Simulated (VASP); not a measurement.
Level of theory: PBE GGA, VASP's PBE PAW potentials (set 64) (plane waves; VASP).

VASP ran on this input.

File POSCAR:
```
ZnF2
1
    4.7235000000     0.0000000000     0.0000000000
    0.0000000000     4.7235000000     0.0000000000
    0.0000000000     0.0000000000     3.1456500000
Zn F
2 4
Direct
  0.0000000000   0.0000000000   0.0000000000
  0.5000000000   0.5000000000   0.5000000000
  0.3030000000   0.3030000000   0.0000000000
  0.8030000000   0.1970000000   0.5000000000
  0.1970000000   0.8030000000   0.5000000000
  0.6970000000   0.6970000000   0.0000000000
```

File KPOINTS:
```
Automatic mesh
0
Gamma
5 5 7
0 0 0
```

### INCAR
```
SYSTEM = ZnF2
PREC = Accurate
ENCUT = 400
EDIFF = 1E-6
NELM = 100
ALGO = Normal
LREAL = .FALSE.
LASPH = .TRUE.
ISMEAR = -1
SIGMA = 0.05
GGA = PE
LMAXMIX = 4
LWAVE = .FALSE.
LCHARG = .FALSE.
ISIF = 2
```

POTCAR, in this order: Zn F (PBE.64 set). Program: vasp_std.

What VASP printed:

File OUTCAR:
```
 ion  position               nearest neighbor table
   1  0.000  0.000  0.000-   3 2.02   6 2.02   5 2.05   4 2.05   4 2.05   5 2.05
   2  0.500  0.500  0.500-   4 2.02   5 2.02   3 2.05   6 2.05   3 2.05   6 2.05
   3  0.303  0.303  0.000-   1 2.02   2 2.05   2 2.05
   4  0.803  0.197  0.500-   2 2.02   1 2.05   1 2.05
   5  0.197  0.803  0.500-   2 2.02   1 2.05   1 2.05
   6  0.697  0.697  0.000-   1 2.02   2 2.05   2 2.05
  LATTYP: Found a simple tetragonal cell.
 ALAT       =     4.7235000000
 C/A-ratio  =     0.6659574468
 Subroutine PRICEL returns:
 Original cell was already a primitive cell.
 Subroutine GETGRP returns: Found 16 space group operations
The static configuration has the point symmetry D_2h.
 The point group associated with its full space group is D_4h.
The dynamic configuration has the point symmetry D_2h.
 Subroutine INISYM returns: Found 16 space group operations
 Subroutine IBZKPT returns following result:
 Found     24 irreducible k-points:

 Following reciprocal coordinates:
            Coordinates               Weight
  0.000000  0.000000  0.000000      1.000000
  0.200000  0.000000  0.000000      4.000000
  0.400000  0.000000  0.000000      4.000000
  0.200000  0.200000  0.000000      4.000000
  0.400000  0.200000  0.000000      8.000000
  0.400000  0.400000  0.000000      4.000000
  0.000000  0.000000  0.142857      2.000000
  0.200000  0.000000  0.142857      8.000000
  0.400000  0.000000  0.142857      8.000000
  0.200000  0.200000  0.142857      8.000000
  0.400000  0.200000  0.142857     16.000000
  0.400000  0.400000  0.142857      8.000000
  0.000000  0.000000  0.285714      2.000000
  0.200000  0.000000  0.285714      8.000000
  0.400000  0.000000  0.285714      8.000000
  0.200000  0.200000  0.285714      8.000000
  0.400000  0.200000  0.285714     16.000000
  0.400000  0.400000  0.285714      8.000000
  0.000000  0.000000  0.428571      2.000000
  0.200000  0.000000  0.428571      8.000000
  0.400000  0.000000  0.428571      8.000000
  0.200000  0.200000  0.428571      8.000000
  0.400000  0.200000  0.428571     16.000000
  0.400000  0.400000  0.428571      8.000000
   k-points           NKPTS =     24   k-points in BZ     NKDIM =     24   number of bands    NBANDS=     31
   number of dos      NEDOS =    301   number of ions     NIONS =      6
   total plane-waves  NPLWV =  24576
   dimension x,y,z NGX =    32 NGY =   32 NGZ =   24
   dimension x,y,z NGXF=    64 NGYF=   64 NGZF=   48
   ions per type =               2   4
   PREC   = accura    normal or accurate (medium, high low for compatibility)
   ISTART =      0    job   : 0-new  1-cont  2-samecut
   ICHARG =      2    charge: 1-file 2-atom 10-const
   ISPIN  =      1    spin polarized calculation?
   LNONCOLLINEAR =      F non collinear calculations
   LSORBIT =      F    spin-orbit coupling
   INIWAV =      1    electr: 0-lowe 1-rand  2-diag
   ENCUT  =  400.0 eV  29.40 Ry    5.42 a.u.   7.70  7.70  5.13*2*pi/ulx,y,z
   NELM   =    100;   NELMIN=  2; NELMDL= -5     # of ELM steps
   EDIFF  = 0.1E-05   stopping-criterion for ELM
   LREAL  =      F    real-space projection
   NLSPLINE    = F    spline interpolate recip. space projectors
   LMAXMIX     =    4 max onsite mixed and CHGCAR
   VOSKOWN=      0    Vosko Wilk Nusair interpolation
   EDIFFG = 0.1E-04   stopping-criterion for IOM
   NSW    =      0    number of steps for IOM
   NBLOCK =      1;   KBLOCK =      1    inner block; outer block
   IBRION =     -1    ionic relax: 0-MD 1-quasi-New 2-CG
   NFREE  =      0    steps in history (QN), initial steepest desc. (CG)
   ISIF   =      2    stress and relaxation
   ISYM   =      2    0-nonsym 1-usesym 2-fastsym
   TEIN   =    0.0    initial temperature
   TEBEG  =    0.0;   TEEND  =   0.0 temperature during run
...
```

File OSZICAR:
```
       N       E                     dE             d eps       ncg     rms          rms(c)
DAV:   1     0.545549817706E+03    0.54555E+03   -0.23821E+04  1503   0.193E+03
DAV:   2     0.322839667271E+02   -0.51327E+03   -0.49062E+03  1665   0.483E+02
DAV:   3    -0.248369979681E+02   -0.57121E+02   -0.56829E+02  1712   0.180E+02
DAV:   4    -0.258991289831E+02   -0.10621E+01   -0.10614E+01  1691   0.270E+01
DAV:   5    -0.259084993042E+02   -0.93703E-02   -0.93697E-02  1719   0.240E+00    0.143E+01
DAV:   6    -0.232071120705E+02    0.27014E+01   -0.76243E+00  2460   0.453E+01    0.885E+00
DAV:   7    -0.232968419108E+02   -0.89730E-01   -0.21212E+00  1502   0.103E+01    0.541E+00
DAV:   8    -0.233193641880E+02   -0.22522E-01   -0.71741E-01  2329   0.191E+01    0.192E+00
DAV:   9    -0.232577714258E+02    0.61593E-01   -0.19119E-01  2575   0.141E+01    0.351E-01
DAV:  10    -0.232607303551E+02   -0.29589E-02   -0.69975E-02  2222   0.423E+00    0.241E-01
DAV:  11    -0.232605601053E+02    0.17025E-03   -0.92855E-03  2025   0.158E+00    0.910E-02
DAV:  12    -0.232607542582E+02   -0.19415E-03   -0.23155E-03  1579   0.347E-01    0.587E-02
DAV:  13    -0.232606810285E+02    0.73230E-04   -0.24346E-04  1919   0.270E-01    0.105E-02
DAV:  14    -0.232606803926E+02    0.63583E-06   -0.23688E-05  1757   0.181E-01    0.809E-03
DAV:  15    -0.232606801410E+02    0.25158E-06   -0.13307E-05  2237   0.765E-02    0.270E-03
DAV:  16    -0.232606801835E+02   -0.42443E-07   -0.70547E-07   877   0.908E-03
   1 F= -.23260680E+02 E0= -.23260680E+02  d E =-.426410E-10
```

### OUTCAR
```
------------------------ aborting loop because EDIFF is reached ----------------------------------------
  FORCE on cell =-STRESS in cart. coord.  units (eV):
  Direction    XX          YY          ZZ          XY          YZ          ZX
  --------------------------------------------------------------------------------------
  Total       -2.5072703     -2.5072703     -2.1344837     -0.0000000      0.0000000      0.0000000
  in kB      -57.2365573    -57.2365573    -48.7264962     -0.0000000      0.0000000      0.0000000
  external PRESSURE =     -54.3998703 kB  Pullay stress =       0.0000000 kB
  volume of cell :       70.18
      direct lattice vectors                 reciprocal lattice vectors
     4.723500000  0.000000000  0.000000000     0.211707420  0.000000000  0.000000000
     0.000000000  4.723500000  0.000000000     0.000000000  0.211707420  0.000000000
     0.000000000  0.000000000  3.145650000     0.000000000  0.000000000  0.317899321
 POSITION                                       TOTAL-FORCE (eV/Angst)
 -----------------------------------------------------------------------------------
      0.00000      0.00000      0.00000         0.000000      0.000000      0.000000
      2.36175      2.36175      1.57282         0.000000      0.000000      0.000000
      1.43122      1.43122      0.00000        -0.013715     -0.013715     -0.000000
      3.79297      0.93053      1.57282        -0.013715      0.013715      0.000000
      0.93053      3.79297      1.57282         0.013715     -0.013715     -0.000000
      3.29228      3.29228      0.00000         0.013715      0.013715      0.000000
 -----------------------------------------------------------------------------------
    total drift:                               -0.000000      0.000000      0.000000
  FREE ENERGIE OF THE ION-ELECTRON SYSTEM (eV)
  ---------------------------------------------------
  free  energy   TOTEN  =       -23.2606801835 eV

  energy  without entropy=      -23.2606801834  energy(sigma->0) =      -23.26068018
```
(Selected blocks of OUTCAR.)

At this cut-off the stress carries a Pulay error, which pulls relaxed volumes low.

The structure is a typed ZnF2 crystal (P4_2/mnm). The cell was not relaxed at this level.
